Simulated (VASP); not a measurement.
Data:

```xyz
2
Lattice="0.0000 3.2566 3.2566 3.2566 0.0000 3.2566 3.2566 3.2566 0.0000" Properties=species:S:1:pos:R:3 pbc="T T T"
Na     0.0000     0.0000     0.0000
I      3.2566     3.2566     3.2566
```

Level of theory: PBE GGA, VASP's PBE PAW potentials (set 64) (plane waves; VASP). Numerical set-up: 480 eV cut-off, 8×8×8 Γ-centred mesh, Gaussian smearing of 0.050 eV, potentials Na_pv I.

Unless said otherwise, spin-orbit coupling is left out, though it shifts the bands of the heavy elements here.

Each row applies one change to this cell, which was relaxed at other settings and keeps the small stress of the first row; at a fixed cut-off the stress holds a Pulay part, so it need not integrate to ΔE exactly. Stress is in GPa, positive when the cell is compressed; gaps are those on the k-mesh, and 0.00 means metallic.

```
change                      ΔE (meV/atom)   σxx   σyy   σzz  largest shear component, with its sign (GPa)  gap (eV)
--------------------------  -------------  ----  ----  ----  --------------------------------------------  --------
none                                  0.0  0.10  0.10  0.10                                          0.00      3.59
shear strain γ_xy = +0.5 %            0.0  0.10  0.10  0.10                                         -0.03      3.58
shear strain γ_xy = -0.5 %            0.0  0.10  0.10  0.10                                          0.03      3.58
shear strain γ_xy = +1.0 %            0.1  0.10  0.10  0.10                                         -0.07      3.57
shear strain γ_xy = -1.0 %            0.1  0.10  0.10  0.10                                          0.07      3.57
shear strain γ_xy = +1.5 %            0.2  0.10  0.10  0.10                                         -0.11      3.56
shear strain γ_xy = -1.5 %            0.2  0.10  0.10  0.10                                          0.11      3.56
shear strain γ_xy = +2.0 %            0.3  0.10  0.10  0.10                                         -0.14      3.55
shear strain γ_xy = -2.0 %            0.3  0.10  0.10  0.10                                          0.14      3.55
shear strain γ_xy = +2.5 %            0.5  0.10  0.10  0.10                                         -0.18      3.53
shear strain γ_xy = -2.5 %            0.5  0.10  0.10  0.10                                          0.18      3.53
shear strain γ_xy = +3.0 %            0.7  0.11  0.11  0.09                                         -0.21      3.52
shear strain γ_xy = -3.0 %            0.7  0.11  0.11  0.09                                          0.21      3.52
```

Failed runs are left out, and for metals the shear rows, which the mesh's noise covers.

The compound is NaI in the rock salt structure.
